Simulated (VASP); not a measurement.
Level of theory: PBE GGA, VASP's PBE PAW potentials (set 64) (plane waves; VASP).

The input files of a VASP run:

**POSCAR**
```
NbB2
3.111090
  1.0000000000   0.0000000000   0.0000000000
 -0.5000000000   0.8660254123   0.0000000000
  0.0000000000   0.0000000000   1.0752533678
Nb B
1 2
Direct
  0.0000000000   0.0000000000   0.0000000000
  0.3333330000   0.6666670000   0.5000000000
  0.6666670000   0.3333330000   0.5000000000
```

File KPOINTS:
```
Regular mesh
0
gamma
  9 9 7
```

### INCAR
```
! general
SYSTEM  = NbB2
PREC    = Accurate
ENCUT   = 520
LREAL   = .FALSE.
LASPH   = .TRUE.   ! aspherical one-centre terms

! electronic loop
EDIFF   = 1E-6   ! SCF stop (eV)
NELM    = 100   ! most electronic steps
ALGO    = Normal
LMAXMIX = 4   ! l cut-off of mixed one-centre charges

! smearing
ISMEAR  = 1   ! Methfessel-Paxton
SIGMA   = 0.1

! functional
GGA     = PE   ! PBE

! ions
ISIF    = 2   ! forces and stress, cell fixed

! output
LWAVE   = .FALSE.
LCHARG  = .FALSE.
```

POTCAR, in this order: Nb_sv B (PBE.64 set). Program: vasp_std.

Output

**OSZICAR**
```
       N       E                     dE             d eps       ncg     rms          rms(c)
DAV:   1     0.145962265859E+03    0.14596E+03   -0.10006E+04  1248   0.143E+03
DAV:   2    -0.205464639050E+02   -0.16651E+03   -0.16228E+03  1488   0.485E+02
DAV:   3    -0.288886586798E+02   -0.83422E+01   -0.81678E+01  2015   0.863E+01
DAV:   4    -0.291823519434E+02   -0.29369E+00   -0.29323E+00  1776   0.159E+01
DAV:   5    -0.291934118690E+02   -0.11060E-01   -0.11054E-01  2060   0.272E+00    0.115E+01
DAV:   6    -0.257972771919E+02    0.33961E+01   -0.16417E+01  2044   0.326E+01    0.281E+00
DAV:   7    -0.258196881969E+02   -0.22411E-01   -0.51595E-01  1520   0.722E+00    0.181E+00
DAV:   8    -0.258214968028E+02   -0.18086E-02   -0.77285E-02  2375   0.229E+00    0.490E-01
DAV:   9    -0.258221108162E+02   -0.61401E-03   -0.15864E-03  1501   0.545E-01    0.112E-01
DAV:  10    -0.258219544360E+02    0.15638E-03   -0.21740E-04  1810   0.155E-01    0.408E-02
DAV:  11    -0.258219562930E+02   -0.18570E-05   -0.84598E-06  1653   0.332E-02    0.340E-02
DAV:  12    -0.258219590476E+02   -0.27546E-05   -0.22115E-05  1802   0.810E-02    0.762E-03
DAV:  13    -0.258219580712E+02    0.97640E-06   -0.36262E-06  1347   0.208E-02
   1 F= -.25821958E+02 E0= -.25821759E+02  d E =-.596357E-03
```

### OUTCAR
```
------------------------ aborting loop because EDIFF is reached ----------------------------------------
  FORCE on cell =-STRESS in cart. coord.  units (eV):
  Direction    XX          YY          ZZ          XY          YZ          ZX
  --------------------------------------------------------------------------------------
  Total       -0.4220388     -0.4220388     -0.2953245      0.0000000      0.0000000      0.0000000
  in kB      -24.1148060    -24.1148065    -16.8744999      0.0000000      0.0000000      0.0000000
  external PRESSURE =     -21.7013708 kB  Pullay stress =       0.0000000 kB
  volume of cell :       28.04
      direct lattice vectors                 reciprocal lattice vectors
     3.111090000  0.000000000  0.000000000     0.321430753  0.185578130  0.000000000
    -1.555545000  2.694283000  0.000000000     0.000000000  0.371156259  0.000000000
     0.000000000  0.000000000  3.345210000     0.000000000  0.000000000  0.298934895
 POSITION                                       TOTAL-FORCE (eV/Angst)
 -----------------------------------------------------------------------------------
      0.00000      0.00000      0.00000        -0.000000      0.000000     -0.000000
     -0.00000      1.79619      1.67260         0.000000      0.000000     -0.000000
      1.55555      0.89809      1.67260        -0.000000      0.000000      0.000000
 -----------------------------------------------------------------------------------
    total drift:                                0.000000      0.000000      0.000000
  FREE ENERGIE OF THE ION-ELECTRON SYSTEM (eV)
  ---------------------------------------------------
  free  energy   TOTEN  =       -25.8219580712 eV

  energy  without entropy=      -25.8213617145  energy(sigma->0) =      -25.82175929
```
(Selected blocks of OUTCAR.)

The structure comes from a computed database's NbB2 entry (P6/mmm); how it stands against other phases isn't given here. The cell was not relaxed at this level. The electron count is odd and the run is not spin-polarised, which forces a metal.
